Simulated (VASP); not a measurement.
# Al4BiSb3 (I-42m) in VASP: single point with PBE0

Aim: the single point of Al4BiSb3 with PBE0.

Everything below comes from runs of VASP 6.6.1. Logs are shortened: lines on timing, memory, paths and dates and some standing lists are left out, and cuts for length are marked.

## Step 1: The cell of the first run

The structure is tetragonal, space group I-42m (No. 121). Conventional cell: a = 6.222 Å, b = 6.222 Å, c = 12.445 Å, α = 90.00°, β = 90.00°, γ = 90.00°. Within 3.5 Å of Sb (site symmetry -4) lie 4 Al at 2.68 Å. Within 3.5 Å of Sb (site symmetry -42m) lie 4 Al at 2.67 Å. Within 3.5 Å of Al (site symmetry m) lie 3 Sb at 2.67 to 2.68 Å and 1 Bi at 2.74 Å. Bi (site symmetry -42m) has 4 Al at 2.74 Å within 3.6 Å.

## Step 2: Single point, PBE0

Contents of POSCAR:

```
Al4BiSb3
1.0
   -3.1111831270      3.1111831270      6.2226306749
    3.1111831270     -3.1111831270      6.2226306749
    3.1111831270      3.1111831270     -6.2226306749
Sb Al Bi
3 4 1
Direct
    0.2500000000      0.7500000000      0.5000000000
    0.5000000000      0.5000000000      0.0000000000
    0.7500000000      0.2500000000      0.5000000000
    0.8721411164      0.3811125279      0.0000000000
    0.1278588836      0.1278588836      0.5089714115
    0.3811125279      0.8721411164      0.0000000000
    0.6188874721      0.6188874721      0.4910285885
    0.0000000000      0.0000000000      0.0000000000
```

Contents of INCAR.step1:

```
  PREC = Accurate
  ENCUT = 520
  EDIFF = 1E-5
  ISMEAR = 0
  SIGMA = 0.01
  LREAL = F
  LASPH = T
  NELM = 60
  ALGO = Normal
  ISIF = 2
  LWAVE = T
  LCHARG = F
  NBANDS = 31
  GGA = PE
  KPAR = 4
```

Contents of INCAR.step2:

```
  PREC = Accurate
  ENCUT = 520
  EDIFF = 1E-6
  ISMEAR = 0
  SIGMA = 0.01
  LREAL = F
  LASPH = T
  NELM = 60
  ALGO = Normal
  ISIF = 2
  LWAVE = F
  LCHARG = F
  GGA = PE
  LHFCALC = T
  AEXX = 0.25
  PRECFOCK = Fast
  NBANDS = 31
  ISTART = 1
  KPAR = 4
```

Contents of KPOINTS:

```
Automatic mesh
0
Gamma
  4 4 4
```

Potentials or basis: VASP PAW PBE potentials, release 64 (Sb, Al, Bi_d).

Started as:

```console
$ cat potpaw_PBE.64/Sb/POTCAR potpaw_PBE.64/Al/POTCAR potpaw_PBE.64/Bi_d/POTCAR > POTCAR
$ cp INCAR.step1 INCAR
$ mpirun -np 4 vasp_std > vasp.out
$ cp INCAR.step2 INCAR
$ mpirun -np 4 vasp_std > vasp.out
```

OUTCAR:

```text
PREC = Accurate
   ENCUT = 520
   EDIFF = 1E-6
   ISMEAR = 0
   LREAL = F
   LASPH = T
   NELM = 60
   ISIF = 2
   GGA = PE
   LHFCALC = T
   AEXX = 0.25
   PRECFOCK = Fast
   ISTART = 1

 ion  position               nearest neighbor table
   1  0.250  0.750  0.500-   5 2.68   6 2.68   7 2.68   4 2.68
   2  0.500  0.500  0.000-   4 2.67   5 2.67   6 2.67   7 2.67
   3  0.750  0.250  0.500-   4 2.68   5 2.68   7 2.68   6 2.68
   4  0.872  0.381  0.000-   2 2.67   1 2.68   3 2.68   8 2.74
   5  0.128  0.128  0.509-   2 2.67   1 2.68   3 2.68   8 2.74
   6  0.381  0.872  0.000-   2 2.67   3 2.68   1 2.68   8 2.74
   7  0.619  0.619  0.491-   2 2.67   1 2.68   3 2.68   8 2.74
   8  0.000  0.000  0.000-   7 2.74   4 2.74   6 2.74   5 2.74

  LATTYP: Found a body centered tetragonal cell.
 ALAT       =     6.2223662540
 C/A-ratio  =     2.0000849905

  Lattice vectors:

 A1 = (  -3.1111831270,   3.1111831270,   6.2226306749)
 A2 = (   3.1111831270,  -3.1111831270,   6.2226306749)
 A3 = (   3.1111831270,   3.1111831270,  -6.2226306749)

Analysis of symmetry for initial positions (statically):
=====================================================================
 Subroutine PRICEL returns:
 Original cell was already a primitive cell.

 Routine SETGRP: Setting up the symmetry group for a
 body centered tetragonal supercell.

 Subroutine GETGRP returns: Found  8 space group operations
 (whereof  8 operations were pure point group operations)
 out of a pool of 16 trial point group operations.

The static configuration has the point symmetry D_2d.

Analysis of symmetry for dynamics (positions and initial velocities):
=====================================================================
 Subroutine PRICEL returns:
 Original cell was already a primitive cell.

 Routine SETGRP: Setting up the symmetry group for a
 body centered tetragonal supercell.

 Subroutine GETGRP returns: Found  8 space group operations
 (whereof  8 operations were pure point group operations)
 out of a pool of 16 trial point group operations.

The dynamic configuration has the point symmetry D_2d.

 Subroutine INISYM returns: Found  8 space group operations
 (whereof  8 operations are pure point group operations),
 and found     1 'primitive' translations

----------------------------------------------------------------------------------------

                                     Primitive cell

  volume of cell :     240.9268

  direct lattice vectors                    reciprocal lattice vectors
    -3.111183127  3.111183127  6.222630675     0.000000000  0.160710566  0.080351868
     3.111183127 -3.111183127  6.222630675     0.160710566  0.000000000  0.080351868
     3.111183127  3.111183127 -6.222630675     0.160710566  0.160710566  0.000000000

  length of vectors
     7.621027058  7.621027058  7.621027058     0.179678348  0.179678348  0.227279061

  position of ions in fractional coordinates (direct lattice)
     0.250000000  0.750000000  0.500000000
     0.500000000  0.500000000  0.000000000
     0.750000000  0.250000000  0.500000000
     0.872141116  0.381112528  0.000000000
     0.127858884  0.127858884  0.508971411
     0.381112528  0.872141116  0.000000000
     0.618887472  0.618887472  0.491028589
     0.000000000  0.000000000  0.000000000

  ion indices of the primitive-cell ions
   primitive index   ion index
                 1           1
                 2           2
                 3           3
                 4           4
                 5           5
                 6           6
                 7           7
                 8           8

----------------------------------------------------------------------------------------

 KPOINTS: Automatic mesh

Automatic generation of k-mesh.
 Grid dimensions read from file:
 generate k-points for:    4    4    4

 Generating k-lattice:

  Cartesian coordinates                     Fractional coordinates (reciprocal lattice)
     0.000000000  0.040177641  0.020087967     0.250000000 -0.000000000  0.000000000
     0.040177641  0.000000000  0.020087967    -0.000000000  0.250000000  0.000000000
     0.040177641  0.040177641  0.000000000     0.000000000  0.000000000  0.250000000

  Length of vectors
     0.044919587  0.044919587  0.056819765

  Shift w.r.t. Gamma in fractional coordinates (k-lattice)
     0.000000000  0.000000000  0.000000000

 Subroutine IBZKPT returns following result:
 ===========================================

 Found     13 irreducible k-points:

 Following reciprocal coordinates:
            Coordinates               Weight
  0.000000  0.000000  0.000000      1.000000
  0.250000  0.000000 -0.000000      8.000000
  0.500000  0.000000 -0.000000      4.000000
  0.250000  0.250000 -0.000000      8.000000
  0.500000  0.250000 -0.000000     16.000000
 -0.250000  0.250000  0.000000      4.000000
  0.500000  0.500000 -0.000000      2.000000
  0.250000  0.250000  0.250000      2.000000
 -0.250000  0.250000  0.250000      4.000000
  0.500000  0.500000  0.250000      4.000000
 -0.250000  0.500000  0.250000      8.000000
 -0.250000 -0.250000  0.250000      2.000000
  0.500000  0.500000  0.500000      1.000000
   k-points           NKPTS =     13   k-points in BZ     NKDIM =     64   number of bands    NBANDS=     31
   number of dos      NEDOS =    301   number of ions     NIONS =      8
   total plane-waves  NPLWV = 216000
   dimension x,y,z NGX =    60 NGY =   60 NGZ =   60
   dimension x,y,z NGXF=   120 NGYF=  120 NGZF=  120
   ions per type =               3   4   1
   NGX,Y,Z   is equivalent  to a cutoff of  13.09, 13.09, 13.09 a.u.
   NGXF,Y,Z  is equivalent  to a cutoff of  26.18, 26.18, 26.18 a.u.
 SYSTEM =  unknown system
   PREC   = accura    normal or accurate (medium, high low for compatibility)
   ISTART =      1    job   : 0-new  1-cont  2-samecut
   ICHARG =      0    charge: 1-file 2-atom 10-const
   ISPIN  =      1    spin polarized calculation?
   LNONCOLLINEAR =      F non collinear calculations
   LSORBIT =      F    spin-orbit coupling
   LASPH  =      T    aspherical Exc in radial PAW
   ENCUT  =  520.0 eV  38.22 Ry    6.18 a.u.  14.17 14.17 14.17*2*pi/ulx,y,z
   NELM   =     60;   NELMIN=  2; NELMDL=  0     # of ELM steps
   EDIFF  = 0.1E-05   stopping-criterion for ELM
   LREAL  =      F    real-space projection
   EDIFFG = 0.1E-04   stopping-criterion for IOM
   NSW    =      0    number of steps for IOM
   IBRION =     -1    ionic relax: 0-MD 1-quasi-New 2-CG
   NFREE  =      0    steps in history (QN), initial steepest desc. (CG)
   ISIF   =      2    stress and relaxation
   ISYM   =      3    0-nonsym 1-usesym 2-fastsym
   POTIM  = 0.5000    time-step for ionic-motion
   TEBEG  =    0.0;   TEEND  =   0.0 temperature during run
   PSTRESS=    0.0 pullay stress
   NELECT =      42.0000    total number of electrons
   NUPDOWN=      -1.0000    fix difference up-down
   EMIN   =  10.00;   EMAX   =-10.00  energy-range for DOS
   EFERMI =   0.00;   METHOD = LEGACY
   ISMEAR =     0;   SIGMA  =   0.01  broadening in eV -4-tet -1-fermi 0-gaus
   EFERMI_NEDOS =   21; number of points for ismear=-14 and -15
   IALGO  =     38    algorithm
   IMIX   =      1    mixing-type and parameters
     AMIX     =   0.40;   BMIX     =  1.00
     AMIX_MAG =   1.60;   BMIX_MAG =  1.00
  volume/ion in A,a.u.               =      30.12       203.23
  Fermi-wavevector in a.u.,A,eV,Ry     =   0.914526  1.728204 11.379347  0.836358
  Thomas-Fermi vector in A             =   2.039163
   LORBIT       =      0    0 simple, 1 ext, 2 COOP (PROOUT), +10 PAW based schemes
   GGA     = PE    functional components
   LHFCALC =     T    Hartree Fock is set to
   PRECFOCK=fast      Normal, Fast or Accurate (Low or Medium for compatibility)
   ENCUT4O =  -1.0   cutoff for four orbital integrals eV
   NKREDX  =     1    reduce k-point grid by
   NKREDY  =     1    reduce k-point grid by
   NKREDZ  =     1    reduce k-point grid by
   AEXX    =    0.2500 exact exchange contribution
   HFSCREEN=    0.0000 screening length (either q_TF or 0.3 A-1)
   HFSCREENC=   0.0000 screening length for correlation (either q_TF or 0.3 A-1)
   ENCUTFOCK=  -1.0 apply spherical cutoff to Coloumb kernel
   IVDW    =     0    specifies the selected vdW correction
   LEPSILON=     F    determine dielectric tensor
   LRPA    =     F    only Hartree local field effects (RPA)
 non-spin polarized calculation
 Gauss-broadening in eV      SIGMA  =   0.01
  energy-cutoff  :      520.00
  volume of cell :      240.93
 maximum number of plane-waves:      6530
 NGX is ok and might be reduce to    60
  NGX = 32; NGY = 32; NGZ = 32

 number of electron      42.0000001 magnetization

 Free energy of the ion-electron system (eV)
  ---------------------------------------------------
  ext. energy  EPLUGINS =         0.00000000
  ---------------------------------------------------
  free energy    TOTEN  =       -41.64359248 eV

  energy without entropy =      -41.64359248  energy(sigma->0) =      -41.64359248

 E-fermi :   3.9996     XC(G=0):  -6.8150

 val. band max:        3.9190792101   @ k =   0.0000   0.0000   0.0000
 cond. band min:       6.1036069904   @ k =   0.5000   0.5000  -0.0000
 fundamental gap:      2.1845277804
 Fermi energy:         3.9995597174

 k-point     1 :       0.0000    0.0000    0.0000
  band No.  band energies     occupation
      1     -19.9108      2.00000
      2     -19.9102      2.00000
      3     -19.9102      2.00000
      4     -19.8737      2.00000
      5     -19.8733      2.00000
      6      -8.3149      2.00000
[... 23 lines left out ...]
     30       9.7281      0.00000
     31       9.7406      0.00000

 k-point     2 :       0.2500    0.0000   -0.0000
  band No.  band energies     occupation
      1     -19.9108      2.00000
      2     -19.9102      2.00000
      3     -19.9102      2.00000
      4     -19.8736      2.00000
      5     -19.8733      2.00000
      6      -8.1131      2.00000
[... 366 lines left out ...]
 k-point    13 :       0.5000    0.5000    0.5000
  band No.  band energies     occupation
      1     -19.9108      2.00000
      2     -19.9102      2.00000
      3     -19.9102      2.00000
      4     -19.8737      2.00000
      5     -19.8733      2.00000
      6      -7.8967      2.00000
[... 23 lines left out ...]
     30      10.9011      0.00000
     31      10.9049      0.00000

------------------------ aborting loop because EDIFF is reached ----------------------------------------

  FORCE on cell =-STRESS in cart. coord.  units (eV):
  Direction    XX          YY          ZZ          XY          YZ          ZX
  --------------------------------------------------------------------------------------
  -------------------------------------------------------------------------------------
  Total       -1.1310954     -1.1310954     -1.1572211      0.0000000      0.0000000      0.0000000
  in kB       -7.5218500     -7.5218500     -7.6955870      0.0000000      0.0000000      0.0000000
  external PRESSURE =      -7.5797623 kB  Pullay stress =       0.0000000 kB

 VOLUME and BASIS-vectors are now :
 -----------------------------------------------------------------------------
  energy-cutoff  :      520.00
  volume of cell :      240.93
      direct lattice vectors                 reciprocal lattice vectors
    -3.111183127  3.111183127  6.222630675     0.000000000  0.160710566  0.080351868
     3.111183127 -3.111183127  6.222630675     0.160710566  0.000000000  0.080351868
     3.111183127  3.111183127 -6.222630675     0.160710566  0.160710566  0.000000000

 POSITION                                       TOTAL-FORCE (eV/Angst)
 -----------------------------------------------------------------------------------
      3.11118      0.00000      3.11132        -0.000000     -0.000000     -0.000000
      0.00000      0.00000      6.22263         0.000000     -0.000000     -0.000000
      0.00000      3.11118      3.11132         0.000000     -0.000000     -0.000000
     -1.52768      1.52768      7.79853         0.011259     -0.011259      0.013562
      1.58350      1.58350     -1.57590         0.011259      0.011259     -0.013562
      1.52768     -1.52768      7.79853        -0.011259      0.011259      0.013562
      1.52768      1.52768      4.64673        -0.011259     -0.011259     -0.013562
      0.00000      0.00000      0.00000        -0.000000     -0.000000     -0.000000
 -----------------------------------------------------------------------------------
    total drift:                                0.000001     -0.000003      0.000011

  FREE ENERGIE OF THE ION-ELECTRON SYSTEM (eV)
  ---------------------------------------------------
  free  energy   TOTEN  =       -41.6435924785 eV

  energy  without entropy=      -41.6435924785  energy(sigma->0) =      -41.64359248
```

Run time: 55 min. Hardware: 4 MPI ranks of Intel Xeon Platinum 8488C (Sapphire Rapids), shared host; peak memory 0.62 GiB.

Results:

```yaml
Free_energy: -41.6436 eV
Pressure: -0.8 GPa
Largest_force: 0.021 eV/Å
Band_gap_on_the_k_mesh: 2.18 eV (least direct gap 2.25 eV)
```

Forces on the atoms (eV/Å):
```
Sb   0.000  0.000  0.000
Sb   0.000  0.000  0.000
Sb   0.000  0.000  0.000
Al   0.011 -0.011  0.014
Al   0.011  0.011 -0.014
Al  -0.011  0.011  0.014
Al  -0.011 -0.011 -0.014
Bi   0.000  0.000  0.000
```

Caveat: the PAW data sets were made with another functional, which shifts forces and pressure a little; spin-orbit coupling is left out, which moves the levels of the heavy elements. A k mesh can miss the band edges.
